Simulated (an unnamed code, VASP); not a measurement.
# WS2 in two plane-wave programs, part 2 of 2

One calculation is typed for both programs; each brings its own data sets. How far apart do they land? The cell is taken from a series of runs on this material, whose earlier steps may have relaxed, scaled, displaced or heated it; both programs get it as it stands.

VASP 6.6.1 and the unnamed code.

So far: Set-up; the unnamed code: zone-centre phonons, PBEsol.

## 3. VASP: zone-centre phonons, PBEsol

Level of this step: PBEsol, no spin polarisation; plane waves and PAW (W, S) (VASP).

The same cell, functional, mesh and smearing now go to VASP, with its own data sets.

Lines of VASP's logs that name or quote its potential files are left out.

File INCAR:

```
SYSTEM = WS2
PREC = Accurate
ENCUT = 600
EDIFF = 1E-08
NELM = 120
ISMEAR = 1
SIGMA = 0.2
LREAL = .FALSE.
ALGO = Normal
GGA = PS
NBANDS = 15
LASPH = .TRUE.
LORBIT = 11
LWAVE = .FALSE.
LCHARG = .FALSE.
ISIF = 2
IBRION = 8
GGA_COMPAT = .FALSE.
NELMDL = -8
KPAR = 2
```

File POSCAR:

```
WS2
1.0
    3.1452997703      0.0000000000      0.0000000000
   -1.5726498852      2.7239095036      0.0000000000
    0.0000000000      0.0000000000     29.5040000000
W S
1 2
Direct
    0.0000000000      0.0000000000      0.3389370933
    0.3333333333      0.6666666667      0.3928286321
    0.6666666667      0.3333333333      0.2850455546
```

File KPOINTS:

```
Automatic mesh
0
Gamma
18 18 1
0 0 0
```

The projector-augmented-wave data sets are W and S (PBE family, release 64).

Command:

```bash
> mpirun -np 2 vasp_std
```

Numbers of over 12 decimals in the logs are rounded to 6 here.

What it wrote:

```text
[banner, memory and clock lines left out]
running    2 mpi-ranks, on    1 nodes
 distrk:  each k-point on    1 cores,    2 groups
 distr:  one band on    1 cores,    1 groups

 POSCAR found type information on POSCAR W S
 POSCAR found :  2 types and       3 ions
|                                                                             |
|               ----> ADVICE to this user running VASP <----                  |
|                                                                             |
|     You enforced a specific xc type in the INCAR file but a different       |
|     [... a line on the potential file left out ...]
|     I HOPE YOU KNOW WHAT YOU ARE DOING!                                     |
|                                                                             |

 LDA part: xc-table for (Slater+PW92), standard interpolation
 POSCAR, INCAR and KPOINTS ok, starting setup
 FFT: planning ... GRIDC
 FFT: planning ... GRID_SOFT
 FFT: planning ... GRID
 WAVECAR not read
 entering main loop
       N       E                     dE             d eps       ncg     rms          rms(c)
DAV:   1     0.143687543568E+03    0.14369E+03   -0.61402E+03  1110   0.949E+02
DAV:   2    -0.663675689577E+01   -0.15032E+03   -0.13998E+03  1887   0.170E+02
DAV:   3    -0.254109525670E+02   -0.18774E+02   -0.18570E+02  1537   0.739E+01
DAV:   4    -0.258186623532E+02   -0.40771E+00   -0.40354E+00  1557   0.135E+01
DAV:   5    -0.258277226780E+02   -0.90603E-02   -0.90565E-02  1506   0.196E+00
DAV:   6    -0.258280683279E+02   -0.34565E-03   -0.34563E-03  1596   0.383E-01
DAV:   7    -0.258280812940E+02   -0.12966E-04   -0.12965E-04  1571   0.695E-02
DAV:   8    -0.258280818644E+02   -0.57041E-06   -0.57035E-06  1618   0.140E-02    0.278E+01
DAV:   9    -0.246818596096E+02    0.11462E+01   -0.35951E+00  1693   0.138E+01    0.124E+01
DAV:  10    -0.245893199527E+02    0.92540E-01   -0.20396E+00  1415   0.110E+01    0.665E+00
DAV:  11    -0.243994242092E+02    0.18990E+00   -0.33213E-01  1401   0.502E+00    0.102E+00
DAV:  12    -0.244001339741E+02   -0.70976E-03   -0.57978E-02  1539   0.161E+00    0.421E-01
DAV:  13    -0.243979458545E+02    0.21881E-02   -0.81116E-03  1483   0.685E-01    0.194E-01
DAV:  14    -0.243978831668E+02    0.62688E-04   -0.80072E-04  1460   0.224E-01    0.719E-02
[...]
DAV:  24    -0.243981000525E+02   -0.51636E-05   -0.20242E-07  1400   0.131E-03    0.442E-04
DAV:  25    -0.243981012849E+02   -0.12323E-05   -0.13892E-08  1336   0.521E-04    0.183E-04
DAV:  26    -0.243981024752E+02   -0.11903E-05   -0.24622E-08  1178   0.464E-04    0.229E-04
DAV:  27    -0.243981026380E+02   -0.16276E-06   -0.69070E-10  1305   0.197E-04    0.960E-05
DAV:  28    -0.243981027069E+02   -0.68970E-07    0.37931E-10  1087   0.115E-04    0.877E-05
DAV:  29    -0.243981027365E+02   -0.29554E-07    0.69013E-10  1150   0.563E-05    0.339E-05
DAV:  30    -0.243981027544E+02   -0.17907E-07    0.67740E-10   947   0.534E-05    0.163E-05
DAV:  31    -0.243981027561E+02   -0.17210E-08    0.79774E-10   996   0.313E-05
   1 F= -.24398103E+02 E0= -.24399037E+02  d E =0.280420E-02
 Linear response reoptimize wavefunctions to high precision
DAV:   1    -0.243981027558E+02    0.31332E-09    0.81032E-10  1003   0.877E-06
DAV:   2    -0.243981027558E+02    0.18190E-11    0.81864E-10  1045   0.398E-06
 Linear response DOF=           4
 Linear response progress:
  Degree of freedom:   1/  4
       N       E                     dE             d eps       ncg     rms          rms(c)
RMM:   1    -0.112500548480E+00   -0.11250E+00   -0.98775E-02  5163   0.182E+00
RMM:   2    -0.109415491065E+00    0.30851E-02   -0.34291E-03  4381   0.380E-01    0.135E-01
RMM:   3    -0.108984950213E+00    0.43054E-03   -0.29956E-04  4422   0.939E-02    0.761E-02
RMM:   4    -0.108877372796E+00    0.10758E-03   -0.27999E-04  4357   0.101E-01    0.110E-02
RMM:   5    -0.108895830352E+00   -0.18458E-04   -0.49259E-06  4828   0.150E-02    0.327E-03
RMM:   6    -0.108903115551E+00   -0.72852E-05   -0.17167E-07  4758   0.319E-03    0.955E-04
RMM:   7    -0.108903891533E+00   -0.77598E-06   -0.99524E-08  4945   0.104E-03    0.411E-04
RMM:   8    -0.108903685305E+00    0.20623E-06    0.21106E-07  4935   0.659E-04    0.100E-04
RMM:   9    -0.108903532494E+00    0.15281E-06    0.23200E-07  4997   0.208E-04    0.522E-05
RMM:  10    -0.108903372525E+00    0.15997E-06    0.20720E-08  4933   0.740E-05    0.951E-06
RMM:  11    -0.108903373180E+00   -0.65496E-09    0.41816E-09  5223   0.188E-05    0.379E-06
 first order change of Fermi-energy  -0.50578E-04
 force on displaced ion       1 direction 1 :  -9.150   0.000   0.000
 Linear response progress:
  Degree of freedom:   2/  4
       N       E                     dE             d eps       ncg     rms          rms(c)
RMM:   1    -0.168665137713E+00   -0.16867E+00   -0.12017E-01  2443   0.203E+00
RMM:   2    -0.156782455585E+00    0.11883E-01   -0.72138E-03  1752   0.578E-01    0.214E-01
RMM:   3    -0.156027520344E+00    0.75494E-03   -0.62179E-04  1888   0.145E-01    0.124E-01
RMM:   4    -0.155922955198E+00    0.10457E-03   -0.53201E-04  1846   0.125E-01    0.366E-02
RMM:   5    -0.156006088152E+00   -0.83133E-04   -0.28995E-05  1922   0.301E-02    0.179E-02
RMM:   6    -0.156067179875E+00   -0.61092E-04   -0.73777E-06  1902   0.146E-02    0.590E-03
RMM:   7    -0.156050462079E+00    0.16718E-04   -0.54097E-07  1913   0.472E-03    0.223E-03
RMM:   8    -0.156051280226E+00   -0.81815E-06   -0.20059E-08  1988   0.963E-04    0.118E-03
RMM:   9    -0.156051137570E+00    0.14266E-06   -0.26803E-12  1933   0.686E-04    0.211E-04
RMM:  10    -0.156050602896E+00    0.53467E-06    0.25539E-08  1997   0.195E-04    0.947E-05
RMM:  11    -0.156050471025E+00    0.13187E-06   -0.68470E-09  1918   0.213E-04    0.525E-05
RMM:  12    -0.156050395651E+00    0.75373E-07    0.19712E-08  2040   0.106E-04    0.304E-05
RMM:  13    -0.156050475692E+00   -0.80041E-07    0.58457E-08  2080   0.164E-04    0.252E-05
RMM:  14    -0.156050427334E+00    0.48358E-07   -0.33040E-08  2099   0.450E-05    0.933E-06
RMM:  15    -0.156050423195E+00    0.41386E-08   -0.38983E-08  2148   0.510E-05    0.513E-06
 first order change of Fermi-energy  -0.24815E-02
 force on displaced ion       1 direction 3 :  -0.000   0.000 -25.992
 Linear response progress:
  Degree of freedom:   3/  4
       N       E                     dE             d eps       ncg     rms          rms(c)
RMM:   1    -0.927801677222E-01   -0.92780E-01    0.34836E-03 11746   0.207E+00
RMM:   2    -0.920256204277E-01    0.75455E-03   -0.23441E-03  8092   0.381E-01    0.125E-01
RMM:   3    -0.922748695024E-01   -0.24925E-03   -0.16679E-04  7990   0.749E-02    0.703E-02
RMM:   4    -0.925929006461E-01   -0.31803E-03   -0.96759E-05  8288   0.517E-02    0.135E-02
RMM:   5    -0.925307012536E-01    0.62199E-04   -0.50927E-06  8814   0.128E-02    0.474E-03
RMM:   6    -0.925131926019E-01    0.17509E-04   -0.75740E-08  8929   0.335E-03    0.263E-03
RMM:   7    -0.925227411995E-01   -0.95486E-05    0.15177E-08  8802   0.134E-03    0.682E-04
RMM:   8    -0.925226714822E-01    0.69717E-07    0.65625E-07  9188   0.347E-04    0.267E-04
RMM:   9    -0.925223619811E-01    0.30950E-06    0.12483E-07  9174   0.782E-05    0.166E-04
RMM:  10    -0.925218390019E-01    0.52298E-06   -0.95712E-09  8789   0.683E-05    0.284E-05
RMM:  11    -0.925219128083E-01   -0.73806E-07   -0.17388E-08  9272   0.182E-05    0.551E-06
RMM:  12    -0.925219155148E-01   -0.27065E-08    0.36018E-08  9078   0.627E-06    0.218E-06
 first order change of Fermi-energy   0.15586E-03
 force on displaced ion       2 direction 1 :  -6.850   0.012  -0.003
 Linear response progress:
  Degree of freedom:   4/  4
       N       E                     dE             d eps       ncg     rms          rms(c)
RMM:   1    -0.162021560361E+00   -0.16202E+00    0.22021E-02  2647   0.218E+00
RMM:   2    -0.158882578385E+00    0.31390E-02   -0.35147E-03  1798   0.444E-01    0.358E-01
RMM:   3    -0.158862343971E+00    0.20234E-04   -0.42373E-04  1884   0.125E-01    0.251E-01
RMM:   4    -0.159153140464E+00   -0.29080E-03   -0.38431E-04  1849   0.932E-02    0.613E-02
RMM:   5    -0.159051610292E+00    0.10153E-03   -0.17290E-04  1844   0.641E-02    0.234E-02
RMM:   6    -0.159030246424E+00    0.21364E-04   -0.62918E-06  1926   0.150E-02    0.548E-03
RMM:   7    -0.159025287499E+00    0.49589E-05   -0.30296E-07  1994   0.318E-03    0.343E-03
RMM:   8    -0.159027106018E+00   -0.18185E-05   -0.34435E-08  1990   0.816E-04    0.213E-03
RMM:   9    -0.159031191371E+00   -0.40854E-05   -0.46164E-08  1953   0.824E-04    0.241E-04
RMM:  10    -0.159030909783E+00    0.28159E-06   -0.93269E-08  2010   0.228E-04    0.195E-04
RMM:  11    -0.159031140530E+00   -0.23075E-06   -0.12647E-07  2003   0.168E-04    0.570E-05
RMM:  12    -0.159031439734E+00   -0.29920E-06   -0.12448E-07  1999   0.541E-05    0.299E-05
RMM:  13    -0.159032353539E+00   -0.91380E-06    0.51567E-08  2092   0.138E-04    0.210E-05
RMM:  14    -0.159032478655E+00   -0.12512E-06   -0.51414E-08  2121   0.357E-05    0.168E-05
RMM:  15    -0.159032710841E+00   -0.23219E-06   -0.17620E-08  2124   0.519E-05    0.117E-05
RMM:  16    -0.159032715009E+00   -0.41679E-08    0.60316E-08  2139   0.197E-05    0.477E-06
 first order change of Fermi-energy  -0.49245E+00
 force on displaced ion       2 direction 3 :   0.000   0.000 -14.810
 Linear response finished
```

From OUTCAR (step 3):

```text
ion  position               nearest neighbor table
   1  0.000  0.000  0.339-   3 2.41   3 2.41   3 2.41   2 2.41   2 2.41   2 2.41
   2  0.333  0.667  0.393-   1 2.41   1 2.41   1 2.41
   3  0.667  0.333  0.285-   1 2.41   1 2.41   1 2.41

  LATTYP: Found a hexagonal cell.
 ALAT       =     3.1452997703
 C/A-ratio  =     9.3803459621

 Subroutine GETGRP returns: Found 12 space group operations
 (whereof  6 operations were pure point group operations)

The static configuration has the point symmetry C_3v.
 The point group associated with its full space group is D_3d.

 Found     37 irreducible k-points:

   k-points           NKPTS =     37   k-points in BZ     NKDIM =     37   number of bands    NBANDS=     15

   dimension x,y,z NGX =    28 NGY =   28 NGZ =  240
   dimension x,y,z NGXF=    56 NGYF=   56 NGZF=  480

   ENCUT  =  600.0 eV  44.10 Ry    6.64 a.u.   6.28  6.28 58.93*2*pi/ulx,y,z

   NELECT =      18.0000    total number of electrons

 k-points in reciprocal lattice and weights: Automatic mesh
   0.00000000  0.00000000  0.00000000       0.003
   0.05555556 -0.00000000  0.00000000       0.019
   0.11111111 -0.00000000  0.00000000       0.019
   0.16666667  0.00000000  0.00000000       0.019
   0.22222222 -0.00000000  0.00000000       0.019
   0.27777778  0.00000000  0.00000000       0.019
   0.33333333 -0.00000000  0.00000000       0.019
   0.38888889 -0.00000000  0.00000000       0.019
   0.44444444 -0.00000000  0.00000000       0.019
[...]
0.33333333  0.27777778  0.00000000       0.037
   0.33333333  0.33333333  0.00000000       0.006

 average (electrostatic) potential at core
       1 -48.7251       2 -94.7731       3 -94.7731

  Total       -0.1756269     -0.1756269     -0.0666396      0.0000000      0.0000000     -0.0000000
  in kB       -1.1131816     -1.1131816     -0.4223838      0.0000000      0.0000000     -0.0000000
  external PRESSURE =      -0.8829156 kB  Pullay stress =       0.0000000 kB

  energy-cutoff  :      600.00
  volume of cell :      252.78
      direct lattice vectors                 reciprocal lattice vectors
     3.145299770  0.000000000  0.000000000     0.317934719  0.183559696  0.000000000
    -1.572649885  2.723909504  0.000000000     0.000000000  0.367119392  0.000000000
     0.000000000  0.000000000 29.504000000     0.000000000  0.000000000  0.033893709

 POSITION                                       TOTAL-FORCE (eV/Angst)
 -----------------------------------------------------------------------------------
      0.00000      0.00000     10.00000         0.000000      0.000000      0.000000
     -0.00000      1.81594     11.59002         0.000000      0.000000     -0.018490
      1.57265      0.90797      8.40998        -0.000000     -0.000000      0.018490
 -----------------------------------------------------------------------------------
    total drift:                                0.000000     -0.000000     -0.000014

 Eigenvectors and eigenvalues of the dynamical matrix
 ----------------------------------------------------

   1 f  =   11.552484 THz    72.586395 2PiTHz  385.349375 cm-1    47.777212 meV
             X         Y         Z           dx          dy          dz
      0.000000  0.000000 10.000000    -0.000000   -0.000000   -0.508818
     -0.000000  1.815940 11.590016    -0.000000   -0.000000    0.608730
      1.572650  0.907970  8.409984     0.000000    0.000000    0.608730

   2 f  =   11.262637 THz    70.765234 2PiTHz  375.681125 cm-1    46.578502 meV
             X         Y         Z           dx          dy          dz
      0.000000  0.000000 10.000000    -0.000000    0.000000    0.000000
     -0.000000  1.815940 11.590016    -0.000000   -0.000000    0.707107
      1.572650  0.907970  8.409984     0.000000   -0.000000   -0.707107

   3 f  =    8.333359 THz    52.360042 2PiTHz  277.970951 cm-1    34.463990 meV
             X         Y         Z           dx          dy          dz
      0.000000  0.000000 10.000000     0.000000   -0.000000   -0.000000
     -0.000000  1.815940 11.590016     0.485614   -0.513983   -0.000000
      1.572650  0.907970  8.409984    -0.485614    0.513983   -0.000000

   4 f  =    8.333359 THz    52.360042 2PiTHz  277.970951 cm-1    34.463990 meV
             X         Y         Z           dx          dy          dz
      0.000000  0.000000 10.000000    -0.000000   -0.000000   -0.000000
     -0.000000  1.815940 11.590016    -0.513983   -0.485614   -0.000000
      1.572650  0.907970  8.409984     0.513983    0.485614   -0.000000

   5 f  =    6.865331 THz    43.136147 2PiTHz  229.002791 cm-1    28.392715 meV
             X         Y         Z           dx          dy          dz
      0.000000  0.000000 10.000000     0.348873   -0.369252   -0.000000
     -0.000000  1.815940 11.590016    -0.418290    0.442723    0.000000
      1.572650  0.907970  8.409984    -0.418290    0.442723   -0.000000

   6 f  =    6.865331 THz    43.136147 2PiTHz  229.002791 cm-1    28.392715 meV
             X         Y         Z           dx          dy          dz
      0.000000  0.000000 10.000000    -0.369252   -0.348873   -0.000000
     -0.000000  1.815940 11.590016     0.442723    0.418290   -0.000000
      1.572650  0.907970  8.409984     0.442723    0.418290   -0.000000

   7 f/i=    0.003702 THz     0.023259 2PiTHz    0.123476 cm-1     0.015309 meV
             X         Y         Z           dx          dy          dz
      0.000000  0.000000 10.000000    -0.000000    0.000000   -0.860874
     -0.000000  1.815940 11.590016    -0.000000    0.000000   -0.359789
      1.572650  0.907970  8.409984    -0.000000    0.000000   -0.359789

   8 f/i=    0.004360 THz     0.027392 2PiTHz    0.145421 cm-1     0.018030 meV
             X         Y         Z           dx          dy          dz
      0.000000  0.000000 10.000000    -0.844982   -0.167169   -0.000000
     -0.000000  1.815940 11.590016    -0.352377   -0.069713   -0.000000
      1.572650  0.907970  8.409984    -0.352377   -0.069713   -0.000000

   9 f/i=    0.004360 THz     0.027392 2PiTHz    0.145421 cm-1     0.018030 meV
             X         Y         Z           dx          dy          dz
      0.000000  0.000000 10.000000     0.167169   -0.844982   -0.000000
     -0.000000  1.815940 11.590016     0.069713   -0.352377   -0.000000
      1.572650  0.907970  8.409984     0.069713   -0.352377   -0.000000

 ELASTIC MODULI CONTR FROM IONIC RELAXATION (kBar)
 Direction    XX          YY          ZZ          XY          YZ          ZX
 --------------------------------------------------------------------------------
 XX        -235.8927   -117.7511   -307.5390      0.0000    132.8045     -0.0000
 YY        -117.7511   -235.8927   -307.5390      0.0000   -132.8045      0.0000
 ZZ        -307.5390   -307.5390   -534.8898      0.0000     -0.0000     -0.0000
 XY           0.0000      0.0000      0.0000    -59.0708      0.0000    123.3206
 YZ         132.8045   -132.8045     -0.0000      0.0000   -298.5748      0.0000
 ZX          -0.0000      0.0000     -0.0000    123.3206      0.0000   -257.4532
 --------------------------------------------------------------------------------
```

## 4. Side by side

Known differences besides the potentials themselves: the unnamed code cuts the interaction across the vacuum, VASP repeats the sheet without a dipole correction; VASP's run holds the zone centre alone; the data sets hold 26 valence electrons in the unnamed code (on its PAW soft_1 files) and 18 in VASP; the cutoff is 420 eV in the unnamed code and 600 eV in VASP; the unnamed code makes its cores anew for this functional, VASP keeps those of its PBE data sets. Total energies have different zeros and are not compared.

The two programs side by side:

```csv
quantity,unnamed code,VASP,difference
optical mode 1 to 2 (cm⁻¹),225.8,229.0,-1.38 %
optical mode 3 to 4 (cm⁻¹),276.0,278.0,-0.71 %
optical mode 5 (cm⁻¹),371.3,375.7,-1.17 %
optical mode 6 (cm⁻¹),383.4,385.3,-0.51 %
```

Modes are paired by rising frequency, not by their patterns, so a pair may set unlike modes beside each other; they are those without the splitting of longitudinal modes. Where the cell holds vacuum, a pressure given here is an average over it and none of the material.

## 5. Results

- r.m.s. difference of the optical zone-centre modes, each program's sorted by frequency (zone-centre phonons, PBEsol): 2.9 cm⁻¹
- difference in optical mode 1 to 2 (zone-centre phonons, PBEsol): -1.4 %

In words: The r.m.s. difference of the optical zone-centre modes, each program's sorted by frequency is 2.9 cm⁻¹ (zone-centre phonons, PBEsol). The data sets hold unlike numbers of valence electrons (26 in the unnamed code and 18 in VASP), so part of the differences may come from the potentials. Among the rows given in per cent, the largest difference of the zone-centre phonons, PBEsol pair is in optical mode 1 to 2, -1.4 %. How closely two codes agree says nothing of how well the functional describes the real material.

[Lines on the potential files, build, host, timing and source positions are cut from VASP's logs without a mark.]

[Logs are printed without paths, hosts, clocks, repeated set-up lines and the standing remarks that a program may print on its own settings, such as how far it seeks lower states.]

[Hosts, paths, dates, database ids (printed as entryN), source tags and the programs' standing remarks are cut or masked in the printed files.]

[VASP runs that did not converge can be left out without a line of their own.]
